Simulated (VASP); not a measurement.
Data:

```
GaAs
1.0
    0.00000     2.96171     2.96171
    2.96171     0.00000     2.96171
    2.96171     2.96171     0.00000
Ga As
1 1
Cartesian
  0.00000   0.00000   0.00000
  1.48085   1.48085   1.48085
```

Level of theory: vdW-DF2, VASP's PBE PAW potentials (set 64) (plane waves; VASP). Numerical set-up: 520 eV cut-off, 12×12×12 Γ-centred mesh, tetrahedra with Blöchl corrections, potentials Ga_d As.

**Question.** Tabulate the total density of states (states/eV per cell) against energy (eV; zero at the valence-band maximum or, without a gap, the Fermi level).

**Answer.** 
```csv
E (eV),DOS (states/eV)
-9.98,0.56
-9.62,0.00
-9.26,0.00
-8.90,0.00
-8.66,0.00
-8.30,0.00
-7.94,0.00
-7.58,0.00
-7.22,0.00
-6.86,0.00
-6.50,0.00
-6.14,1.91
-5.90,2.34
-5.54,0.83
-5.18,0.53
-4.82,0.36
-4.46,0.27
-4.10,0.20
-3.74,0.15
-3.38,0.11
-3.14,0.76
-2.78,1.42
-2.42,1.39
-2.06,1.88
-1.70,1.75
-1.34,1.65
-0.98,1.50
-0.62,0.67
-0.38,0.41
-0.02,0.03
0.34,0.01
0.70,0.07
1.06,0.32
1.42,0.52
1.78,0.92
2.14,2.35
2.38,1.54
2.74,0.80
3.10,0.84
3.46,0.73
```
Within 2 eV below the Fermi level the largest weight inside VASP's projection spheres is As p, then Ga p.

The compound is GaAs in the zinc blende structure. It was relaxed first, which changed the volume by +15 %.
